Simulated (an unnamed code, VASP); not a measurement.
## Cross-check of TlZnH3 (perovskite type (invented)) between VASP and the unnamed code

Wanted: the spread between two codes on one cell, functional and k mesh. The cell is generated by rule, not measured, and may not be a known phase. The cell is taken from a series of runs on this material, whose earlier steps may have relaxed, scaled, displaced or heated it; both programs get it as it stands.

Method: plane waves, with VASP 6.6.1 beside it; PBE, in the unnamed code.

## Step 1: Set-up

It takes space group Pm-3m (No. 221, cubic). Conventional cell: a = 4.280 Å, b = 4.280 Å, c = 4.280 Å, α = 90.00°, β = 90.00°, γ = 90.00°. Nearest to Tl lie 12 H at 3.03 Å. Zn has 6 H at 2.14 Å nearest. Nearest to H lie 2 Zn at 2.14 Å. Farther neighbours are not listed.

## Step 2: VASP: relaxation of cell and atoms, PBE

The relaxed volume is the usual yardstick between codes: in a stiff, nearly cubic crystal its relative difference is about their pressure difference at one cell divided by the bulk modulus.

Lines of VASP's logs that name or quote its potential files are left out.

The input, INCAR:

```
  PREC = Accurate
  ENCUT = 600
  EDIFF = 1E-7
  ISMEAR = 0
  SIGMA = 0.1
  LREAL = F
  LASPH = T
  NELM = 80
  ALGO = Normal
  ISIF = 3
  LWAVE = F
  LCHARG = F
  GGA = PE
  IBRION = 2
  NSW = 100
  EDIFFG = -0.005
```

The input, POSCAR:

```
TlZnH3
1.0
    4.2800000000      0.0000000000      0.0000000000
    0.0000000000      4.2800000000      0.0000000000
    0.0000000000      0.0000000000      4.2800000000
Tl Zn H
1 1 3
Direct
    0.0000000000      0.0000000000      0.0000000000
    0.5000000000      0.5000000000      0.5000000000
    0.5000000000      0.5000000000      0.0000000000
    0.5000000000      0.0000000000      0.5000000000
    0.0000000000      0.5000000000      0.5000000000
```

The input, KPOINTS:

```
Automatic mesh
0
Gamma
  8 8 8
```

PAW data sets: Tl_d, Zn and H (PBE family, release 64).

Launch:

```sh
> mpirun -np 1 vasp_std > vasp.out
```

Numbers of over 12 decimals in the logs are rounded to 6 here.

The log of the run:

```text
[banner, memory and clock lines left out]
POSCAR found type information on POSCAR TlZnH
 POSCAR found :  3 types and       5 ions
 LDA part: xc-table for (Slater+PW92), standard interpolation
 POSCAR, INCAR and KPOINTS ok, starting setup
 FFT: planning ... GRIDC
 FFT: planning ... GRID_SOFT
 FFT: planning ... GRID
 WAVECAR not read
 entering main loop
N       E                     dE             d eps       ncg     rms          rms(c)
DAV:   1     0.149091199137E+03    0.14909E+03   -0.14928E+04  1260   0.178E+03
DAV:   2    -0.557479946939E+01   -0.15467E+03   -0.15114E+03  1280   0.333E+02
DAV:   3    -0.122544255159E+02   -0.66796E+01   -0.66400E+01  1392   0.755E+01
DAV:   4    -0.123241498706E+02   -0.69724E-01   -0.69677E-01  1408   0.704E+00
DAV:   5    -0.123248846861E+02   -0.73482E-03   -0.73480E-03  1350   0.766E-01    0.509E+00
DAV:   6    -0.114987885181E+02    0.82610E+00   -0.14600E+00  1772   0.235E+01    0.312E+00
DAV:   7    -0.113833938786E+02    0.11539E+00   -0.81974E-01  1304   0.565E+00    0.879E-01
DAV:   8    -0.113896688291E+02   -0.62750E-02   -0.42769E-02  1290   0.118E+00    0.479E-01
DAV:   9    -0.113922294955E+02   -0.25607E-02   -0.37387E-03  1306   0.636E-01    0.112E-01
DAV:  10    -0.113922327595E+02   -0.32640E-05   -0.42009E-04  1422   0.318E-01    0.401E-02
DAV:  11    -0.113922962862E+02   -0.63527E-04   -0.13968E-04  1298   0.929E-02    0.872E-03
DAV:  12    -0.113922996544E+02   -0.33682E-05   -0.12948E-05  1358   0.311E-02    0.396E-03
DAV:  13    -0.113922997256E+02   -0.71234E-07   -0.17201E-06  1370   0.153E-02    0.125E-03
DAV:  14    -0.113922996433E+02    0.82377E-07   -0.34024E-07  1140   0.415E-03
   1 F= -.11392300E+02 E0= -.11391234E+02  d E =-.113923E+02
[...]
2 F= -.11701780E+02 E0= -.11700829E+02  d E =-.309480E+00
[...]
3 F= -.11879383E+02 E0= -.11878421E+02  d E =-.487084E+00
[...]
4 F= -.11890217E+02 E0= -.11889211E+02  d E =-.497917E+00
       N       E                     dE             d eps       ncg     rms          rms(c)
DAV:   1    -0.119117666209E+02   -0.21550E-01   -0.34775E-01  1324   0.927E+00    0.955E-01
DAV:   2    -0.118934925222E+02    0.18274E-01   -0.63767E-02  1314   0.521E+00    0.332E-01
DAV:   3    -0.118912328786E+02    0.22596E-02   -0.46382E-03  1296   0.691E-01    0.190E-01
DAV:   4    -0.118908513852E+02    0.38149E-03   -0.43310E-04  1540   0.227E-01    0.111E-01
DAV:   5    -0.118907759894E+02    0.75396E-04   -0.86681E-05  1590   0.136E-01    0.698E-03
DAV:   6    -0.118907776533E+02   -0.16640E-05   -0.22140E-05  1292   0.535E-02    0.392E-03
DAV:   7    -0.118907780952E+02   -0.44187E-06   -0.80869E-07  1504   0.107E-02    0.229E-03
DAV:   8    -0.118907780357E+02    0.59472E-07   -0.23876E-07  1052   0.444E-03
   5 F= -.11890778E+02 E0= -.11889783E+02  d E =-.498478E+00
[... lines that VASP prints between these steps are left out, but for these:]
 ZBRENT: extrapolating
 ZBRENT: bracketing found
 ZBRENT: interpolating
 reached required accuracy - stopping structural energy minimisation
```

Hardware: 1 MPI rank of an x86-64 processor (model not recorded), shared host.

From OUTCAR (step 2):

```text
 ion  position               nearest neighbor table
   1  0.000  0.000  0.000-
   2  0.500  0.500  0.500-
   3  0.500  0.500  0.000-
   4  0.500  0.000  0.500-
   5  0.000  0.500  0.500-

----------------------------------------------------------------------------------------

  volume of cell :      78.4028

  direct lattice vectors                    reciprocal lattice vectors
     4.280000000  0.000000000  0.000000000     0.233644860  0.000000000  0.000000000
     0.000000000  4.280000000  0.000000000     0.000000000  0.233644860  0.000000000
     0.000000000  0.000000000  4.280000000     0.000000000  0.000000000  0.233644860

 Following reciprocal coordinates:
            Coordinates               Weight
  0.000000  0.000000  0.000000      1.000000
  0.125000  0.000000  0.000000      6.000000
  0.250000  0.000000  0.000000      6.000000
  0.375000  0.000000  0.000000      6.000000
  0.500000  0.000000  0.000000      3.000000
  0.125000  0.125000  0.000000     12.000000
  0.250000  0.125000  0.000000     24.000000
  0.375000  0.125000  0.000000     24.000000
  0.500000  0.125000  0.000000     12.000000
  0.250000  0.250000  0.000000     12.000000
  0.375000  0.250000  0.000000     24.000000
  0.500000  0.250000  0.000000     12.000000
  0.375000  0.375000  0.000000     12.000000
  0.500000  0.375000  0.000000     12.000000
  0.500000  0.500000  0.000000      3.000000
  0.125000  0.125000  0.125000      8.000000
  0.250000  0.125000  0.125000     24.000000
  0.375000  0.125000  0.125000     24.000000
  0.500000  0.125000  0.125000     12.000000
  0.250000  0.250000  0.125000     24.000000
  0.375000  0.250000  0.125000     48.000000
  0.500000  0.250000  0.125000     24.000000
  0.375000  0.375000  0.125000     24.000000
  0.500000  0.375000  0.125000     24.000000
 [... further k-points ...]
[...]
2      -7.7344      2.00000
      3      -7.6793      2.00000
      4      -7.6682      2.00000
      5      -7.5581      2.00000
      6      -3.9743      2.00000
      7      -3.7723      2.00000
      8      -3.6036      2.00000
      9      -3.5122      2.00000
     10      -3.5054      2.00000
     11      -2.4296      2.00000
     12      -2.2786      2.00000
     13      -0.2184      2.00000
     14       0.0253      2.00000
     15       6.6555      0.00000
     16       7.4542      0.00000
     17       8.4240      0.00000
     18       8.6528      0.00000

 k-point    15 :       0.5000    0.5000    0.0000
  band No.  band energies     occupation
      1      -7.8810      2.00000
      2      -7.7281      2.00000
      3      -7.6788      2.00000
      4      -7.6788      2.00000
      5      -7.5325      2.00000
      6      -3.9497      2.00000
      7      -3.7640      2.00000
      8      -3.5212      2.00000
      9      -3.5074      2.00000
     10      -3.5074      2.00000
     11      -1.4575      2.00000
     12      -1.4575      2.00000
     13      -1.4229      2.00000
     14      -1.0974      2.00000
     15       7.3594      0.00000
     16       7.4547      0.00000
     17       7.4547      0.00000
     18       8.8095      0.00000

 k-point    16 :       0.1250    0.1250    0.1250
  band No.  band energies     occupation
      1      -7.7958      2.00000
      2      -7.7958      2.00000
      3      -7.6414      2.00000
      4      -7.6366      2.00000
      5      -7.6366      2.00000
      6      -6.0209      2.00000
      7      -3.9614      2.00000
      8      -3.9614      2.00000
      9      -3.5112      2.00000
     10      -3.4985      2.00000
     11      -3.4985      2.00000
     12       0.7626      2.00000
     13       1.8319      2.00000
     14       1.8319      2.00000
     15       6.5324      0.00000
     16       6.5324      0.00000
     17       6.7971      0.00000
     18       9.7793      0.00000

 k-point    17 :       0.2500    0.1250    0.1250
  band No.  band energies     occupation
      1      -7.7823      2.00000
      2      -7.7371      2.00000
      3      -7.6754      2.00000
      4      -7.6638      2.00000
      5      -7.6338      2.00000
      6      -5.5476      2.00000
      7      -3.9616      2.00000
      8      -3.8873      2.00000
      9      -3.5242      2.00000
     10      -3.5199      2.00000
     11      -3.4987      2.00000
     12      -0.4098      2.00000
     13       1.4797      2.00000
     14       2.0421      2.00000
     15       6.6129      0.00000
     16       6.6698      0.00000
     17       8.2746      0.00000
     18       8.7753      0.00000

 [... further k-points ...]

------------------------ aborting loop because EDIFF is reached ----------------------------------------

  FORCE on cell =-STRESS in cart. coord.  units (eV):
  Direction    XX          YY          ZZ          XY          YZ          ZX
  --------------------------------------------------------------------------------------
  augment   140.35426   140.35426   140.35426    -0.00000     0.00000    -0.00000
  -------------------------------------------------------------------------------------
  Total       -0.0030368     -0.0030368     -0.0030368      0.0000000     -0.0000000      0.0000000
  in kB       -0.0801199     -0.0801199     -0.0801199      0.0000000     -0.0000000      0.0000000
  external PRESSURE =      -0.0801199 kB  Pullay stress =       0.0000000 kB

 VOLUME and BASIS-vectors are now :
 -----------------------------------------------------------------------------
  energy-cutoff  :      600.00
  volume of cell :       60.73
      direct lattice vectors                 reciprocal lattice vectors
     3.930615518  0.000000000  0.000000000     0.254413080 -0.000000000  0.000000000
     0.000000000  3.930615518  0.000000000    -0.000000000  0.254413080  0.000000000
    -0.000000000 -0.000000000  3.930615518    -0.000000000 -0.000000000  0.254413080

 POSITION                                       TOTAL-FORCE (eV/Angst)
 -----------------------------------------------------------------------------------
      0.00000      0.00000      0.00000        -0.000000      0.000000      0.000000
      1.96531      1.96531      1.96531         0.000000     -0.000000      0.000000
      1.96531      1.96531      0.00000        -0.000000      0.000000      0.000000
      1.96531      0.00000      1.96531        -0.000000      0.000000      0.000000
     -0.00000      1.96531      1.96531        -0.000000      0.000000      0.000000
 -----------------------------------------------------------------------------------
    total drift:                                0.000000      0.000000      0.000000

  FREE ENERGIE OF THE ION-ELECTRON SYSTEM (eV)
  ---------------------------------------------------
  free  energy   TOTEN  =       -11.8907780357 eV

  energy  without entropy=      -11.8887876383  energy(sigma->0) =      -11.88978284

 reached required accuracy - stopping structural energy minimisation

[... 7 further parts left out ...]
```

## Step 3: unnamed code: relaxation of cell and atoms, PBE

The unnamed code runs on its default PAW (the set named soft_2) files.

The same cell, functional, mesh and smearing now go to the unnamed code, which takes its cutoff from its data sets.

The input, input.yaml:

```yaml
crystal:
  lattice:
    - [4.28, 0.0, 0.0]
    - [0.0, 4.28, 0.0]
    - [0.0, 0.0, 4.28]
  atoms:
    - { symbol: Tl, position: [0.0, 0.0, 0.0] }
    - { symbol: Zn, position: [0.5, 0.5, 0.5] }
    - { symbol: H, position: [0.5, 0.5, 0.0] }
    - { symbol: H, position: [0.5, 0.0, 0.5] }
    - { symbol: H, position: [0.0, 0.5, 0.5] }
kpoints:
  mp_grid: { grid: [8, 8, 8] }
hamiltonian:
  xc: pbe
scf:
  occupations: { method: gaussian, width: 0.1 }
output:
  forces: true
  stress: true
  eigenvalues: true
  write_density: true
  write_potential: true
  elf: true
  volumetric_format: npy
relax:
  adjacent_minimum: "off"
  f_tol: 0.005
  max_steps: 80
  cell: { stress_tol: 0.05 }
```

Launch:

```sh
> dft run input.yaml --threads 4 --pin off --max-ram 9216MiB --backend cpu --events-out ev --progress --plain --runs-dir out
```

The log of the run:

```text
Engine: dft, aarch64-unknown-linux-gnu
Pseudopotentials: kind: paw
Pseudopotential: Tl, paw, valence charge 13, recommended cutoff 420 eV (normal), Tl.paw
Pseudopotential: Zn, paw, valence charge 12, recommended cutoff 420 eV (normal), Zn.paw
Pseudopotential: H, paw, valence charge 1, recommended cutoff 420 eV (normal), H.paw
Functional definition: PBE
  parameter kappa = 0.804
  parameter beta = 0.066725
  exchange = pbe_x(kappa = kappa, mu = beta*pi^2/3)
  correlation = pbe_c(beta = beta)
Crystal: 5 atoms, lattice volume = 78.403 Å³
Basis set: ecut = 420 eV, 1551 PW (Γ), exchange–correlation on 60×60×60 points (8 copies of the dense FFT grid, shifted against one another)
Bands: 19, of which v1, the nominal top of the filled ones, is band 14 counted from 1 (13 counted from 0)
Symmetry: 48 space group operations
Space group: Pm-3m (ITA 221), of the structure as read, at distance tolerance 4.3e-5 Å
k-points: 35 of 512
Non-local potential: Tl, projectors of the file, l = 0: 2, l = 1: 2, l = 2: 2, l = 3: 1
Non-local potential: Zn, projectors of the file, l = 0: 2, l = 1: 2, l = 2: 3, l = 3: 1
Non-local potential: H, projectors of the file, l = 0: 2, l = 1: 1
PAW form: soft (Blöchl's): semilocal exchange-correlation on the pseudo side does not see the compensation charge
PAW one-centre angular grid: Tl, 590 points (default); XC on 64 Gauss nodes
PAW one-centre angular grid: Zn, 590 points (default); XC on 64 Gauss nodes
PAW one-centre angular grid: H, 110 points (default); XC on 64 Gauss nodes
Initial density: superposition of atomic densities (neutral atoms: chi_scale 0, normalization atom), corrected by the library's trained network
Initial wavefunctions: pseudopotential atomic-orbital guess
Functional: x = pbe(κ = 0.804, μ = 0.219515), c = pbe(β = 0.066725)
SCF iter   1: F=—  HF=-14808.695414 eV  |F-HF|=—  |Δ(HF+E_count)|=         —  Δρ=1.86e-3  dr2=2.60e-3  ethr=1.77e-3  ⟨swp⟩=5.6  Hψ=3175  notcnv=0
preconditioner: auto → Resta (q_TF=auto, 2.298 Å⁻¹)  ε∞=4.9  [insulator: Δε(μ)=0.208 eV  Ē_g=11.182 eV  σ=0.100 eV  W_gap=0.73  n_scr=18 (ndim 8)  ℏωp=22.2 eV  f_vac=0.000  D(μ)=0.42/eV (n_scr^D=0)  ε∞_Penn≈4.9]
SCF iter   2: F=—  HF=-14808.693008 eV  |F-HF|=—  |Δ(HF+E_count)|=   2.41e-3  Δρ=8.51e-4  dr2=6.76e-4  ethr=9.28e-6  ⟨swp⟩=2.4  Hψ=1380  notcnv=0
SCF iter   3: F=—  HF=-14808.693049 eV  |F-HF|=—  |Δ(HF+E_count)|=   4.09e-5  Δρ=4.95e-4  dr2=9.30e-5  ethr=2.41e-6  ⟨swp⟩=2.0  Hψ=939  notcnv=0
SCF iter   4: F=—  HF=-14808.693010 eV  |F-HF|=—  |Δ(HF+E_count)|=   3.88e-5  Δρ=1.47e-4  dr2=1.16e-5  ethr=3.32e-7  ⟨swp⟩=2.0  Hψ=937  notcnv=0
SCF iter   5: F=—  HF=-14808.693021 eV  |F-HF|=—  |Δ(HF+E_count)|=   1.12e-5  Δρ=4.39e-5  dr2=1.52e-6  ethr=4.15e-8  ⟨swp⟩=2.0  Hψ=955  notcnv=0
SCF iter   6: F=—  HF=-14808.693022 eV  |F-HF|=—  |Δ(HF+E_count)|=   4.54e-7  Δρ=1.12e-5  dr2=1.04e-7  ethr=5.41e-9  ⟨swp⟩=2.0  Hψ=948  notcnv=0
SCF iter   7: F=-14808.693022 eV  HF=-14808.693022 eV  |F-HF|=1.04e-8  |Δ(HF+E_count)|=   3.21e-8  Δρ=4.11e-6  dr2=1.25e-8  ethr=3.57e-10  ⟨swp⟩=9.8  Hψ=3884  notcnv=0
SCF 1 converged in 7 iterations: F = -14808.693022 eV  dr2 = 1.25e-8
  greatest PAW one-centre occupation: 0.984 electrons in one spin orbital (limit 2), on the Zn atom at site 1 (counted from 0), in its partial waves of l = 2
relax step   1: F+E_penalty+E_count = -14808.69302172 eV  Δ(F+E_penalty+E_count) = +0.000e0 eV  max|allowed force component| = 5.242e-29 eV/Å  Δτ_max = 0.0000 Å  P = -7.221 GPa  Ω = 78.403 Å³  (7 SCF iters, dr2 threshold 1.00e-7 eV, accepted)
[...]
relax step   6: F+E_penalty+E_count = -14809.19419162 eV  Δ(F+E_penalty+E_count) = +8.101e-3 eV  max|allowed force component| = 4.953e-30 eV/Å  Δτ_max = 0.0000 Å  P = -0.083 GPa  Ω = 60.730 Å³  stress off target by 8.30e-2 GPa  SCF on the basis re-selected at this cell (its energy is not comparable with the rows above)  (7 SCF iters)
[...]
relax step   7: F+E_penalty+E_count = -14809.19431659 eV  Δ(F+E_penalty+E_count) = -1.250e-4 eV  max|allowed force component| = 2.024e-30 eV/Å  Δτ_max = 0.0000 Å  P = -0.002 GPa  Ω = 60.629 Å³  energy of the carried Pulay correction = +9.797e-5 eV  (4 SCF iters, dr2 threshold 1.72e-8 eV, accepted)
[...]
relax step   8: F+E_penalty+E_count = -14809.19426378 eV  Δ(F+E_penalty+E_count) = +5.281e-5 eV  max|allowed force component| = 2.548e-30 eV/Å  Δτ_max = 0.0000 Å  P = -0.003 GPa  Ω = 60.629 Å³  stress off target by 2.92e-3 GPa  SCF on the basis re-selected at this cell (its energy is not comparable with the rows above)  (5 SCF iters)
basis re-selected at this cell: Δ(F+E_penalty+E_count) = +5.281e-5 eV, ΔP = -0.000 GPa vs the last step (what re-selecting the basis moved, of the pressure what is left beyond the Pulay correction that the steps carried, after the strain that the cell walked since its last selection, with what the two solves' SCF thresholds leave and, on support functions, any second-order correction that the steps lacked; it is no m [...]
SCF converged after 5 iterations
Free energy (F): -14809.194264 eV
Harris-Foulkes:  -14809.194264 eV  (|F-HF|=5.46e-12)
Internal energy: -14809.192273 eV  (E = F + TS)
E sigma→0 (E₀):  -14809.193268 eV
Entropy (-TS):   -0.001991 eV (-0.398 meV/atom)
Fermi energy:    6.906412 eV
--- Per-component energies (eV) ---
  E_band       = -9.357813
  E_kinetic    = 501.306680
  E_local      = -2762.165553  (includes V_loc(G=0)·N_el)
  E_nonlocal   = 935.272257
  E_hartree    = 1105.969644
  E_xc         = -394.471096
  E_vxc        = -228.111785  (∫ρ·V_xc dr)
  E_paw        = -11991.029006  (= ΣΔE_a)
  E_vpaw       = -667.594991  (= ΣTr[D̂ρ^β])
  E_aug_tail   = -0.003493  (compensation charges beyond the density's cutoff)
  E_ewald      = -2204.071706
  E_smearing   = -0.001991  (= −TS)
  E_closure    = 0.000000  (closes the sum)
  Σ components = -14809.194264   (vs F -14809.194264, Δ=0.00e0)
--- Forces (eV/Å), atoms counted from 1 ---
  atom   1  Tl     0.00000000     0.00000000     0.00000000
  atom   2  Zn    -0.00000000     0.00000000     0.00000000
  atom   3  H      0.00000000     0.00000000     0.00000000
  atom   4  H      0.00000000     0.00000000     0.00000000
  atom   5  H      0.00000000    -0.00000000     0.00000000
  max |Σ_I F_I| component: 4.86e-30 eV/Å
--- Stress (GPa, compression-positive) ---
       -0.002922      -0.000000       0.000000
       -0.000000      -0.002922       0.000000
        0.000000       0.000000      -0.002922
  P = ⅓ Tr σ = -0.0029 GPa (-0.029 kbar)
--- Band table (eV; the first three rows and the last of 35) ---
  k-point 0: bands = [... 10 lower, 0.4691, 5.6695, 6.9847, 6.9847, 8.9886, 8.9886, 8.9886, 17.0933, ... 1 higher]
  k-point 1: bands = [... 10 lower, 0.4679, 4.9710, 6.4284, 6.9919, 9.1866, 9.1866, 10.4139, 15.3722, ... 1 higher]
  k-point 2: bands = [... 10 lower, 0.4651, 3.3081, 6.3853, 7.0095, 9.7666, 9.7666, 12.4106, 13.7585, ... 1 higher]
  k-point 34: bands = [... 10 lower, 3.4097, 3.8978, 3.8978, 3.8978, 5.5986, 7.9136, 7.9136, 7.9136, ... 1 higher]
--- Relaxed structure (6 steps of the walk, 6 accepted, 2 SCFs on fresh bases) ---
  F+E_penalty+E_count = -14809.19426378 eV   max|allowed force component| = 2.548e-30 eV/Å   (the final SCF, on the basis selected at the relaxed cell)
  cell:  # Å, volume = 60.6294 Å³
    - [3.928509, 0, 0]
    - [0, 3.928509, 0]
    - [0, 0, 3.928509]
  atoms:
    - { symbol: Tl, position: [0, 0, 0] }
    - { symbol: Zn, position: [0.5, 0.5, 0.5] }
    - { symbol: H, position: [0.5, 0.5, 0] }
    - { symbol: H, position: [0.5, 0, 0.5] }
    - { symbol: H, position: [0, 0.5, 0.5] }
```

Wall time 6.7 s (4 threads of Arm Neoverse V2, shared host); peak memory 0.41 GiB.

In the SCF lines HF is the Harris–Foulkes energy and dr2 the Hartree energy of the density residual, in eV; the loop may stop once dr2 is under the threshold and the program's other checks hold. Hψ counts applications of the Hamiltonian.

## Step 4: Comparison

Known differences besides the potentials themselves: the cutoff is 420 eV in the unnamed code and 600 eV in VASP; the unnamed code adds a Pulay correction to the stress that steers its cell, VASP none. Total energies have different zeros and are not compared.

Both answers:

```csv
quantity,unnamed code,VASP,difference
volume (Å³),60.63,60.73,-0.16 %
"edge a after relaxation, in the typed setting (Å)",3.929,3.931,-0.05 %
```

## Step 5: What came out

| Property | Result |
| --- | --- |
| difference in volume (relaxation of cell and atoms, PBE) | -0.16 % |

**Reading.** The difference in volume is -0.16 % (relaxation of cell and atoms, PBE), within the 1.2 % picked in this series as the mark of a large difference, as far as the stopping tolerances let one tell. Such differences can come from data sets, numerical settings and the points named under the comparisons, not from the functional's error against experiment.

[Lines on the potential files, build, host, timing and source positions are cut from VASP's logs without a mark.]

[Logs are printed without paths, hosts, clocks, repeated set-up lines and the standing remarks that a program may print on its own settings, such as how far it seeks lower states.]

[Hosts, paths, dates, database ids (printed as entryN), source tags and the programs' standing remarks are cut or masked in the printed files.]

[VASP runs that did not converge can be left out without a line of their own.]
